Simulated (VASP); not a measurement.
Calculation: PBE GGA with D3 dispersion (Becke-Johnson damping), VASP's PBE PAW potentials (set 64) (plane waves; VASP 6.6.1).

A VASP calculation is set up with these files.

### KPOINTS
```
k-points along high-symmetry lines
12
Line-mode
Reciprocal
  0.000000   0.000000   0.000000 ! GAMMA
  0.500000   0.500000   0.500000 ! T

  0.500000   0.500000   0.500000 ! T
  0.817193   0.182807   0.500000 ! H_2

  0.500000  -0.182807   0.182807 ! H_0
  0.500000   0.000000   0.000000 ! L

  0.500000   0.000000   0.000000 ! L
  0.000000   0.000000   0.000000 ! GAMMA

  0.000000   0.000000   0.000000 ! GAMMA
  0.341403  -0.341403   0.000000 ! S_0

  0.658597   0.000000   0.341403 ! S_2
  0.500000   0.000000   0.500000 ! F

  0.500000   0.000000   0.500000 ! F
  0.000000   0.000000   0.000000 ! GAMMA
```

POSCAR:
```
Ba2N
7.8095050
  0.2569583802   0.1483549751   0.9549676093
 -0.2569583802   0.1483549751   0.9549676093
  0.0000000000  -0.2967099502   0.9549676093
Ba N
2 1
Cart
  0.0000000000  -0.0000000000   0.7620032667
  0.0000000000   0.0000000000   2.1028995611
  0.0000000000   0.0000000000   0.0000000000
```

### INCAR
```
! general
SYSTEM =Ba2N
PREC   =Accurate
ENCUT  =520   ! plane-wave cut-off (eV)
LREAL  =.FALSE.
LASPH  =.TRUE.
ICHARG =11

! electronic loop
EDIFF  =1E-7   ! SCF stop (eV)
NELM   =100   ! most electronic steps
ALGO   =Normal
LMAXMIX=4

! smearing
ISMEAR =0
SIGMA  =0.05   ! width (eV)

! functional
GGA    =PE
IVDW   =12

! output
LWAVE  =.FALSE.
LCHARG =.FALSE.
LORBIT =11
```

POTCAR, in this order: Ba_sv N (PBE.64 set). Program: vasp_std. Read from the step before: CHGCAR.

What VASP printed:

**OSZICAR**
```
       N       E                     dE             d eps       ncg     rms          rms(c)
DAV:   1     0.171360773825E+03    0.17136E+03   -0.10905E+04  2688   0.131E+03
DAV:   2    -0.588733009257E+00   -0.17195E+03   -0.17025E+03  3696   0.249E+02
DAV:   3    -0.132473820210E+02   -0.12659E+02   -0.12313E+02  3936   0.692E+01
DAV:   4    -0.136082249403E+02   -0.36084E+00   -0.36078E+00  4136   0.102E+01
DAV:   5    -0.136125758829E+02   -0.43509E-02   -0.43508E-02  3952   0.996E-01
DAV:   6    -0.136126188541E+02   -0.42971E-04   -0.42971E-04  4216   0.824E-02
DAV:   7    -0.136126191213E+02   -0.26713E-06   -0.26723E-06  3960   0.724E-03
DAV:   8    -0.136126191235E+02   -0.22346E-08   -0.19598E-08  2976   0.628E-04
   1 F= -.14256437E+02 E0= -.14255299E+02  d E =-.227695E-02
```

### OUTCAR
```
 val. band max:        2.5736194618   @ k =   0.3636   0.0000   0.0000

 cond. band min:       2.5770922488   @ k =   0.2727   0.0000   0.2727



 k-point     1 :       0.0000    0.0000    0.0000
  band No.  band energies     occupation
      1     -25.5459      2.00000
      2     -25.3897      2.00000
      3     -11.9415      2.00000
      4     -10.3428      2.00000
      5     -10.3428      2.00000
      6     -10.2828      2.00000
      7     -10.2359      2.00000
      8     -10.2359      2.00000
      9      -8.4954      2.00000
     10      -0.0740      2.00000
     11       0.7854      2.00000
     12       0.7854      2.00000
     13       1.1595      2.00000
     14       4.3821      0.00000
     15       4.8275      0.00000
     16       5.1190      0.00000

 k-point     2 :       0.0455    0.0455    0.0455
  band No.  band energies     occupation
      1     -25.5458      2.00000
      2     -25.3898      2.00000
      3     -11.9404      2.00000
      4     -10.3427      2.00000
      5     -10.3427      2.00000
      6     -10.2852      2.00000
      7     -10.2360      2.00000
      8     -10.2360      2.00000
      9      -8.4941      2.00000
     10      -0.0772      2.00000
     11       0.7856      2.00000
     12       0.7856      2.00000
     13       1.1720      2.00000
     14       4.3508      0.00000
     15       4.8468      0.00000
     16       5.1206      0.00000

 k-point     3 :       0.0909    0.0909    0.0909
  band No.  band energies     occupation
      1     -25.5456      2.00000
      2     -25.3901      2.00000
      3     -11.9372      2.00000
      4     -10.3424      2.00000
      5     -10.3424      2.00000
      6     -10.2922      2.00000
      7     -10.2363      2.00000
      8     -10.2363      2.00000
      9      -8.4905      2.00000
     10      -0.0862      2.00000
     11       0.7861      2.00000
     12       0.7861      2.00000
     13       1.2089      2.00000
     14       4.2678      0.00000
...
```

The density is held fixed in this step, so its total energy and stress have no physical meaning. Unless said otherwise, spin-orbit coupling is left out, though it shifts the bands of the heavy elements here.

The structure comes from a measured Ba2N entry (R-3m) of the Crystallography Open Database, whose conditions weren't checked. It was relaxed first. The electron count is odd and the run is not spin-polarised, which forces a metal.
